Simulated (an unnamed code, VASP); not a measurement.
**Cross-check of Nb (Nb(110) film of 5 layers) between VASP and the unnamed code**

Aim: how closely do two programs agree when they are given the same cell, functional and k mesh? The structure shown is the start of the unnamed-code relaxation below; VASP solves that cell, so the two are compared at the walk's first step.

Program: the unnamed code. Level of theory: plane waves, with VASP 6.6.1 beside it; PBE. Results are calculated unless marked as measured.

## (1) Set-up

The cell holds 5 atoms: 5 Nb. Cell: a = 2.858 Å, b = 2.858 Å, c = 42.468 Å, α = 90.0°, β = 90.0°, γ = 70.5°. It derives from Nb. Vacuum lies along c. The height across the vacuum is the one that the program set for its solve, not the one typed.

Coordinates:

```cif
data_structure
_symmetry_space_group_name_H-M 'P 1'
_symmetry_Int_Tables_number 1
_cell_length_a 2.8579
_cell_length_b 2.8579
_cell_length_c 42.4676
_cell_angle_alpha 90.000
_cell_angle_beta 90.000
_cell_angle_gamma 70.529
_cell_volume 327.02
loop_
_atom_site_label
_atom_site_type_symbol
_atom_site_fract_x
_atom_site_fract_y
_atom_site_fract_z
_atom_site_occupancy
Nb1 Nb 0.00000 0.00000 0.12951 1
Nb2 Nb 0.50000 0.50000 0.18446 1
Nb3 Nb 0.00000 0.00000 0.23940 1
Nb4 Nb 0.50000 0.50000 0.29435 1
Nb5 Nb 0.00000 0.00000 0.34930 1
```

## (2) the unnamed code: relaxation, PBE

The unnamed code runs on its PAW soft_1 files.

The two programs are compared at the cell with which this relaxation starts, whose forces are those of its first step.

The input, input.yaml:

```yaml
crystal:
  lattice:
    - [1.65, 2.33345, 0.0]
    - [-1.65, 2.33345, 0.0]
    - [0.0, 0.0, 20.33381]
  atoms:
    - { symbol: Nb, position: [0.0, 0.0, 0.27048547] }
    - { symbol: Nb, position: [0.5, 0.5, 0.38524273] }
    - { symbol: Nb, position: [0.0, 0.0, 0.5] }
    - { symbol: Nb, position: [0.5, 0.5, 0.61475727] }
    - { symbol: Nb, position: [0.0, 0.0, 0.72951453] }
  periodic: [true, true, false]
kpoints:
  mp_grid: { grid: [10, 10, 1] }
hamiltonian:
  xc: pbe
  pseudopotentials: { kind: paw, paw: { folder: soft_1 } }
scf:
  occupations: { method: gaussian, width: 0.1 }
output:
  forces: true
  stress: true
  eigenvalues: true
  write_density: true
  write_potential: true
  elf: true
  volumetric_format: npy
relax:
  adjacent_minimum: "off"
  f_tol: 0.005
  max_steps: 80
  cell: { stress_2d_tol: 0.02 }
```

Run with:

```
> dft run input.yaml --threads 8 --pin off --max-ram 20480MiB --backend cpu --events-out ev --progress --plain --runs-dir out
```

Numbers of over 12 decimals in the logs are rounded to 6 here.

The program printed:

```text
Warning: crystal.periodic: the lattice vector that does not repeat stood 0.000° off the slab's normal, 20.334 Å along it as the deck builds it. The run solves the slab on a vector along the normal, 42.468 Å long, with every atom where it was (on the deck's vector they left 11.00 Å outside them, and the widest stretch free of ions among them is 2.33 Å). A fractional position that the run reports is one of the run's ce [...]
crystal.periodic: the lattice vector that does not repeat stood 0.000° off the slab's normal, 20.334 Å along it as the deck builds it. The run solves the slab on a vector along the normal, 42.468 Å long, with every atom where it was (on the deck's vector they left 11.00 Å outside them, and the widest stretch free of ions among them is 2.33 Å). A fractional position that the run reports is one of the run's cell, which [...]
Engine: dft, aarch64-unknown-linux-gnu
Pseudopotentials: kind: paw
Pseudopotential: Nb, paw, valence charge 13, recommended cutoff 420 eV (normal), soft_1/Nb.paw
Functional definition: PBE
  parameter kappa = 0.804
  parameter beta = 0.066725
  exchange = pbe_x(kappa = kappa, mu = beta*pi^2/3)
  correlation = pbe_c(beta = beta)
Crystal: 5 atoms, lattice volume = 327.017 Å³
Basis set: ecut = 420 eV, 6419 PW (Γ), exchange–correlation on 40×40×576 points (8 copies of the dense FFT grid, shifted against one another)
Bands: 39, of which v1, the nominal top of the filled ones, is band 33 counted from 1 (32 counted from 0)
Symmetry: 8 space group operations
Space group: Cmmm (ITA 65), of the structure as read, at distance tolerance 6.9e-5 Å
k-points: 31 of 100
Non-local potential: Nb, projectors of the file, l = 0: 3, l = 1: 2, l = 2: 2, l = 3: 1
PAW form: soft (Blöchl's): semilocal exchange-correlation on the pseudo side does not see the compensation charge
PAW one-centre angular grid: Nb, 590 points (default); XC on 64 Gauss nodes
Initial density: superposition of atomic densities (neutral atoms: chi_scale 0, normalization atom)
Initial wavefunctions: pseudopotential atomic-orbital guess
Functional: x = pbe(κ = 0.804, μ = 0.219515), c = pbe(β = 0.066725)
SCF iter   1: F=—  HF=-22764.203834 eV  |F-HF|=—  |Δ(HF+E_count)|=         —  Δρ=4.91e-2  dr2=8.65e1  ethr=3.10e-3  ⟨swp⟩=12.7  Hψ=8254  notcnv=0
preconditioner: auto → LDOS  [metal: Δε(μ)=0.011 eV  Ē_g=3.821 eV  σ=0.100 eV  W_gap=0.06  n_scr=28 (ndim 8)  ℏωp=10.3 eV  f_vac=0.668  D(μ)=4.34/eV (n_scr^D=20)  β→1.0]
SCF iter   2: F=—  HF=-22761.475635 eV  |F-HF|=—  |Δ(HF+E_count)|=    2.73e0  Δρ=3.21e-2  dr2=5.33e1  ethr=3.10e-3  ⟨swp⟩=7.2  Hψ=3931  notcnv=0  defer=41
[...]
SCF iter   5: F=—  HF=-22759.629385 eV  |F-HF|=—  |Δ(HF+E_count)|=   8.39e-6  Δρ=8.41e-6  dr2=3.23e-7  ethr=5.84e-9  ⟨swp⟩=3.8  Hψ=2752  notcnv=0
SCF iter   6: F=—  HF=-22759.629385 eV  |F-HF|=—  |Δ(HF+E_count)|=   1.35e-7  Δρ=2.10e-6  dr2=2.42e-8  ethr=4.97e-10  ⟨swp⟩=3.4  Hψ=2699  notcnv=0
SCF iter   7: F=—  HF=-22759.629385 eV  |F-HF|=—  |Δ(HF+E_count)|=   2.06e-8  Δρ=6.50e-7  dr2=2.85e-9  ethr=3.73e-11  ⟨swp⟩=3.8  Hψ=2712  notcnv=0
SCF iter   8: F=—  HF=-22759.629385 eV  |F-HF|=—  |Δ(HF+E_count)|=   7.19e-9  Δρ=2.46e-7  dr2=4.83e-10  ethr=4.39e-12  ⟨swp⟩=3.7  Hψ=2682  notcnv=0
SCF iter   9: F=—  HF=-22759.629385 eV  |F-HF|=—  |Δ(HF+E_count)|=   2.98e-9  Δρ=6.81e-8  dr2=2.85e-11  ethr=1.00e-12  ⟨swp⟩=3.8  Hψ=2692  notcnv=0
SCF iter  10: F=-22759.629385 eV  HF=-22759.629385 eV  |F-HF|=1.78e-10  |Δ(HF+E_count)|=   1.21e-9  Δρ=1.97e-8  dr2=1.13e-12  ethr=1.00e-12  ⟨swp⟩=14.5  Hψ=9997  notcnv=0
SCF 9 converged in 10 iterations: F = -22759.629385 eV  dr2 = 1.13e-12
relax step   9: F+E_penalty+E_count = -22759.62938504 eV  Δ(F+E_penalty+E_count) = -1.361e-4 eV  max|allowed force component| = 5.454e-4 eV/Å  Δτ_max = 0.0089 Å  P = +0.036 N/m  Ω = 309.590 Å³  energy of the carried Pulay correction = +6.395e-4 eV  fix = [c, alpha, beta]  reactions: c +0.000 N/m  (10 SCF iters, accepted)
[...]
relax step  10: F+E_penalty+E_count = -22759.62938425 eV  Δ(F+E_penalty+E_count) = +7.944e-7 eV  max|allowed force component| = 5.545e-5 eV/Å  Δτ_max = 0.0008 Å  P = -0.006 N/m  Ω = 309.675 Å³  energy of the carried Pulay correction = +6.363e-4 eV  fix = [c, alpha, beta]  reactions: c -0.000 N/m  (5 SCF iters, dr2 threshold 1.38e-9 eV, accepted)
[...]
relax step  11: F+E_penalty+E_count = -22759.62880983 eV  Δ(F+E_penalty+E_count) = +5.744e-4 eV  max|allowed force component| = 6.410e-5 eV/Å  Δτ_max = 0.0000 Å  P = -0.009 N/m  Ω = 309.675 Å³  fix = [c, alpha, beta]  reactions: c -0.000 N/m  stress off target by 1.19e-2 N/m on what of the cell is left free  SCF on the basis re-selected at this cell (its energy is not comparable with the rows above)  (7 SCF iters)
basis re-selected at this cell: Δ(F+E_penalty+E_count) = +5.744e-4 eV, ΔP = -0.003 N/m vs the last step (what re-selecting the basis moved, of the pressure what is left beyond the Pulay correction that the steps carried, after the strain that the cell walked since its last selection, with what the two solves' SCF thresholds leave and, on support functions, any second-order correction that the steps lacked; it is no m [...]
SCF converged after 7 iterations
Free energy (F): -22759.628810 eV
Harris-Foulkes:  -22759.628810 eV  (|F-HF|=2.33e-10)
Internal energy: -22759.587604 eV  (E = F + TS)
E sigma→0 (E₀):  -22759.608207 eV
Entropy (-TS):   -0.041206 eV (-8.241 meV/atom)
Fermi energy:    -4.589642 eV
--- Per-component energies (eV) ---
  E_band       = -1796.552084
  E_kinetic    = 1866.513350
  E_local      = -351302.233150  (includes V_loc(G=0)·N_el)
  E_nonlocal   = 477.692936
  E_hartree    = 174376.661161
  E_xc         = -827.421264
  E_vxc        = -1001.622322  (∫ρ·V_xc dr)
  E_paw        = -15411.940961  (= ΣΔE_a)
  E_vpaw       = -590.225521  (= ΣTr[D̂ρ^β])
  E_aug_tail   = 0.000222  (compensation charges beyond the density's cutoff)
  E_ewald      = 168061.140102
  E_smearing   = -0.041206  (= −TS)
  E_closure    = 0.000000  (closes the sum)
  Σ components = -22759.628810   (vs F -22759.628810, Δ=0.00e0)
--- Forces (eV/Å), atoms counted from 1 ---
  atom   1  Nb     0.00000000     0.00000000    -0.00002306
  atom   2  Nb     0.00000000     0.00000000    -0.00006410
  atom   3  Nb     0.00000000    -0.00000000     0.00000000
  atom   4  Nb    -0.00000000    -0.00000000     0.00006410
  atom   5  Nb    -0.00000000    -0.00000000     0.00002306
  max |Σ_I F_I| component: 1.97e-31 eV/Å
--- 2D stress c σ (N/m, compression-positive) ---
       -0.005650      -0.000000      -0.000000
       -0.000000      -0.011932       0.000000
       -0.000000       0.000000      -0.000000
  P = ½ c Tr σ = -0.0088 N/m
--- Band table (eV; the first three rows and the last of 31) ---
  k-point 0: bands = [... 29 lower, -5.2836, -5.0591, -4.9471, -4.8530, -4.7218, -3.9418, -3.4273, -3.2305, ... 2 higher]
  k-point 1: bands = [... 29 lower, -5.2560, -5.1351, -4.9496, -4.9442, -4.5001, -4.3012, -3.7586, -3.4834, ... 2 higher]
  k-point 2: bands = [... 29 lower, -5.3791, -5.3604, -5.1736, -4.9431, -4.8291, -4.6753, -3.6167, -3.3615, ... 2 higher]
  k-point 30: bands = [... 29 lower, -5.1185, -4.6827, -3.7372, -2.8197, -2.7431, -2.7066, -2.1130, -1.9770, ... 2 higher]
--- Relaxed structure (10 steps of the walk, 8 accepted, 1 SCFs on fresh bases) ---
  F+E_penalty+E_count = -22759.62880983 eV   max|allowed force component| = 6.410e-5 eV/Å   (the final SCF, on the basis selected at the relaxed cell)
  cell:  # Å, volume = 309.6754 Å³
    - [1.623416, 2.245892, 0]
    - [-1.623416, 2.245892, 0]
    - [0, 0, 42.467619]
  atoms:
    - { symbol: Nb, position: [2.5542145971982404e-18, -2.554214597198238e-18, 0.125935] }
    - { symbol: Nb, position: [0.500000, 0.500000, 0.181767] }
    - { symbol: Nb, position: [0, 0, 0.239404] }
    - { symbol: Nb, position: [0.500000, 0.500000, 0.297041] }
    - { symbol: Nb, position: [-2.5542145971982393e-18, 2.5542145971982377e-18, 0.352872] }
```

Elapsed: 52 s, on 8 threads of Arm Neoverse V2, shared host; peak memory 1.1 GiB.

## (3) VASP: single point, PBE, start cell

The same cell, functional, mesh and smearing now go to VASP, with its own data sets.

Lines of VASP's logs that name or quote its potential files are left out.

The input, INCAR:

```
SYSTEM = Nb
PREC = Accurate
ENCUT = 400
EDIFF = 1E-06
NELM = 120
ISMEAR = 0
SIGMA = 0.1
LREAL = .FALSE.
ALGO = Normal
GGA = PE
NBANDS = 40
LASPH = .TRUE.
LORBIT = 11
LWAVE = .FALSE.
LCHARG = .FALSE.
ISIF = 2
LDIPOL = .TRUE.
IDIPOL = 3
DIPOL = 0.5 0.5 0.239
LVHAR = .TRUE.
GGA_COMPAT = .FALSE.
NELMDL = -8
KPAR = 2
```

The input, POSCAR:

```
Nb
1.0
    1.6500000000      2.3334500000      0.0000000000
   -1.6500000000      2.3334500000      0.0000000000
    0.0000000000      0.0000000000     42.4676190000
Nb
5
Direct
    0.0000000000      0.0000000000      0.1295104395
    0.5000000000      0.5000000000      0.1844570566
    0.0000000000      0.0000000000      0.2394036972
    0.5000000000      0.5000000000      0.2943503378
    0.0000000000      0.0000000000      0.3492969549
```

The input, KPOINTS:

```
Automatic mesh
0
Gamma
10 10 1
0 0 0
```

PAW data sets: Nb_sv (PBE family, release 64).

Run with:

```
> mpirun -np 2 vasp_std
```

The program printed:

```text
[banner, memory and clock lines left out]
running    2 mpi-ranks, on    1 nodes
 distrk:  each k-point on    1 cores,    2 groups
 distr:  one band on    1 cores,    1 groups

 POSCAR found type information on POSCAR Nb
 POSCAR found :  1 types and       5 ions
 LDA part: xc-table for (Slater+PW92), standard interpolation
 POSCAR, INCAR and KPOINTS ok, starting setup
 FFT: planning ... GRIDC
 FFT: planning ... GRID_SOFT
 FFT: planning ... GRID
 WAVECAR not read
 entering main loop
       N       E                     dE             d eps       ncg     rms          rms(c)
DAV:   1     0.528180015693E+03    0.52818E+03   -0.33686E+04  3688   0.117E+03
DAV:   2     0.829172995283E+01   -0.51989E+03   -0.50720E+03  3112   0.447E+02
DAV:   3    -0.472594171588E+02   -0.55551E+02   -0.54167E+02  3888   0.917E+01
DAV:   4    -0.532345235799E+02   -0.59751E+01   -0.58681E+01  4256   0.323E+01
DAV:   5    -0.537153389315E+02   -0.48082E+00   -0.47018E+00  4016   0.730E+00
DAV:   6    -0.537343951595E+02   -0.19056E-01   -0.18658E-01  4256   0.136E+00
DAV:   7    -0.537360340096E+02   -0.16389E-02   -0.16308E-02  3584   0.254E-01
DAV:   8    -0.537362140839E+02   -0.18007E-03   -0.17971E-03  3976   0.773E-02    0.169E+01
DAV:   9    -0.759620715896E+02   -0.22226E+02   -0.11850E+02  3992   0.529E+01    0.233E+01
DAV:  10    -0.525094531878E+02    0.23453E+02   -0.16650E+02  3912   0.403E+01    0.937E+00
DAV:  11    -0.492236309403E+02    0.32858E+01   -0.29466E+01  4136   0.202E+01    0.432E+00
DAV:  12    -0.490989794669E+02    0.12465E+00   -0.28533E+00  4160   0.658E+00    0.292E+00
DAV:  13    -0.491057431704E+02   -0.67637E-02   -0.20268E-01  3856   0.264E+00    0.266E+00
DAV:  14    -0.490660628460E+02    0.39680E-01   -0.64184E-02  3832   0.186E+00    0.200E+00
[...]
DAV:  25    -0.490279437857E+02   -0.29152E-04   -0.30903E-06  2280   0.104E-02    0.386E-03
DAV:  26    -0.490279603807E+02   -0.16595E-04   -0.84649E-07  2056   0.720E-03    0.390E-03
DAV:  27    -0.490279774194E+02   -0.17039E-04   -0.76755E-07  2080   0.512E-03    0.812E-04
DAV:  28    -0.490279840190E+02   -0.65996E-05   -0.27818E-07  2024   0.352E-03    0.746E-04
DAV:  29    -0.490279895893E+02   -0.55703E-05   -0.16989E-07  1968   0.228E-03    0.431E-04
DAV:  30    -0.490279914859E+02   -0.18966E-05   -0.95303E-08  1936   0.171E-03    0.399E-04
DAV:  31    -0.490279926331E+02   -0.11472E-05   -0.69074E-08  1920   0.188E-03    0.271E-04
DAV:  32    -0.490279935816E+02   -0.94850E-06   -0.49482E-08  1912   0.116E-03
   1 F= -.49027994E+02 E0= -.49007451E+02  d E =-.410852E-01
```

Hardware: 2 MPI ranks of Intel Xeon Platinum 8375C at 2.90GHz (Ice Lake), shared host.

OUTCAR, selected parts (step 3):

```text
ion  position               nearest neighbor table
   1  0.000  0.000  0.130-   2 2.86   2 2.86
   2  0.500  0.500  0.184-   1 2.86   1 2.86   3 2.86   3 2.86
   3  0.000  0.000  0.239-   2 2.86   2 2.86   4 2.86   4 2.86
   4  0.500  0.500  0.294-   5 2.86   5 2.86   3 2.86   3 2.86
   5  0.000  0.000  0.349-   4 2.86   4 2.86

  LATTYP: Found a base centered orthorhombic cell.
 ALAT       =     3.3000000000
 B/A-ratio  =     1.4142121212
 C/A-ratio  =    12.8689754545

 Subroutine GETGRP returns: Found  8 space group operations
 (whereof  4 operations were pure point group operations)

The static configuration has the point symmetry C_2v.
 The point group associated with its full space group is D_2h.

 Found     31 irreducible k-points:

   k-points           NKPTS =     31   k-points in BZ     NKDIM =     31   number of bands    NBANDS=     40

   dimension x,y,z NGX =    20 NGY =   20 NGZ =  280
   dimension x,y,z NGXF=    40 NGYF=   40 NGZF=  560

   ENCUT  =  400.0 eV  29.40 Ry    5.42 a.u.   4.66  4.66 69.25*2*pi/ulx,y,z

   NELECT =      65.0000    total number of electrons

 k-points in reciprocal lattice and weights: Automatic mesh
   0.00000000  0.00000000  0.00000000       0.010
   0.10000000  0.00000000  0.00000000       0.040
   0.20000000  0.00000000  0.00000000       0.040
   0.30000000  0.00000000  0.00000000       0.040
   0.40000000 -0.00000000  0.00000000       0.040
   0.50000000 -0.00000000  0.00000000       0.020
   0.10000000  0.10000000  0.00000000       0.020
   0.20000000  0.10000000  0.00000000       0.040
   0.30000000  0.10000000  0.00000000       0.040
[...]
-0.40000000  0.40000000  0.00000000       0.020
   0.50000000  0.50000000  0.00000000       0.010

 dipolmoment           0.000000      0.000000     -0.000005 electrons x Angstroem

 average (electrostatic) potential at core
       1 -88.4635       2 -88.1456       3 -88.1050       4 -88.1456       5 -88.4635

 E-fermi :  -0.1384

 k-point     1 :       0.0000    0.0000    0.0000
  band No.  band energies     occupation
    ...
     27      -1.4768      2.00000
     28      -1.0218      2.00000
     29      -0.5811      2.00000
     30      -0.4745      2.00000
     31      -0.4390      1.99998
     32      -0.0171      0.08619
     33       0.0160      0.02895
     34       0.1246      0.00020
     35       0.4802      0.00000
     36       0.6860      0.00000
    ...

 k-point     2 :       0.1000    0.0000    0.0000
  band No.  band energies     occupation
    ...
     29      -0.6973      2.00000
     30      -0.5658      2.00000
     31      -0.4131      1.99990
     32      -0.2895      1.96738
     33      -0.0910      0.50221
     34       0.2724      0.00000
     35       0.3038      0.00000
     36       0.5785      0.00000
     37       1.0223      0.00000
     38       1.5020      0.00000
    ...

 k-point     3 :       0.2000    0.0000    0.0000
  band No.  band energies     occupation
    ...
     30      -0.7926      2.00000
     31      -0.7684      2.00000
     32      -0.4625      2.00000
     33      -0.3593      1.99822
     34      -0.3389      1.99542
     35       0.0119      0.03351
     36       0.9953      0.00000
     37       1.0418      0.00000
     38       2.0627      0.00000
     39       2.3418      0.00000
    ...

  Total       -3.4690843     -4.0132064     -1.8604722      0.0000000      0.0000000      0.0000000
  in kB      -16.9963270    -19.6621827     -9.1151414      0.0000000      0.0000000      0.0000000
  external PRESSURE =     -15.2578837 kB  Pullay stress =       0.0000000 kB

  energy-cutoff  :      400.00
  volume of cell :      327.02
      direct lattice vectors                 reciprocal lattice vectors
     1.650000000  2.333450000  0.000000000     0.303030303  0.214275001  0.000000000
    -1.650000000  2.333450000  0.000000000    -0.303030303  0.214275001  0.000000000
     0.000000000  0.000000000 42.467619000     0.000000000  0.000000000  0.023547353

 POSITION                                       TOTAL-FORCE (eV/Angst)
 -----------------------------------------------------------------------------------
      0.00000      0.00000      5.50000         0.000000      0.000000      0.331814
      0.00000      2.33345      7.83345         0.000000      0.000000     -0.362652
      0.00000      0.00000     10.16690         0.000000      0.000000      0.000000
      0.00000      2.33345     12.50036         0.000000     -0.000000      0.362652
      0.00000      0.00000     14.83381         0.000000     -0.000000     -0.331814
 -----------------------------------------------------------------------------------
    total drift:                               -0.000000      0.000000     -0.000141

  FREE ENERGIE OF THE ION-ELECTRON SYSTEM (eV)
  ---------------------------------------------------
  free  energy   TOTEN  =       -49.0279935816 eV

  energy  without entropy=      -48.9869083921  energy(sigma->0) =      -49.00745099

 vacuum level on the upper side and lower side of the slab         4.442         4.442

 total charge
# of ion       s       p       d       tot
------------------------------------------
    1        2.215   5.950   2.532  10.697
    2        2.219   6.004   2.497  10.721
    3        2.219   6.004   2.506  10.729
    4        2.219   6.004   2.497  10.721
    5        2.215   5.950   2.532  10.697
--------------------------------------------------
tot         11.086  29.913  12.564  53.564

[... 3 further parts left out ...]
```

This run has no spin polarisation. Its electron count is odd, so without a moment it is a metal by construction.

## (4) Differences

Known differences besides the potentials themselves: the unnamed code cuts the interaction across the vacuum, VASP repeats the sheet with a dipole correction (LDIPOL); the cutoff is 420 eV in the unnamed code and 400 eV in VASP. Total energies have different zeros and are not compared.

Forces (eV/Å; atoms numbered as in POSCAR):

```
atom       unnamed x, y, z          VASP x, y, z
 Nb1   0.000, 0.000, 0.325   0.000, 0.000, 0.332
 Nb2  0.000, 0.000, -0.362  0.000, 0.000, -0.363
 Nb3   0.000, 0.000, 0.000   0.000, 0.000, 0.000
 Nb4   0.000, 0.000, 0.362   0.000, 0.000, 0.363
 Nb5  0.000, 0.000, -0.325  0.000, 0.000, -0.332
```

The forces differ by 2.5 meV/Å r.m.s., which is 1.4 % of the r.m.s. force of 0.179 eV/Å (both taken over all components). Where the cell holds vacuum, a pressure given here is an average over it and none of the material.

## (5) What came out

```
r.m.s. force difference (single point, PBE, start cell) : 2.5 meV/Å
```

In words: The r.m.s. force difference is 2.5 meV/Å (single point, PBE, start cell), within the 12 meV/Å picked in this series as the mark of a large difference. How closely two codes agree says nothing of how well the functional describes the real material.

[Lines on the potential files, build, host, timing and source positions are cut from VASP's logs without a mark.]

[Logs are printed without paths, hosts, clocks, repeated set-up lines and the standing remarks that a program may print on its own settings, such as how far it seeks lower states.]

[Hosts, paths, dates, database ids (printed as entryN), source tags and the programs' standing remarks are cut or masked in the printed files.]

[VASP runs that did not converge can be left out without a line of their own.]
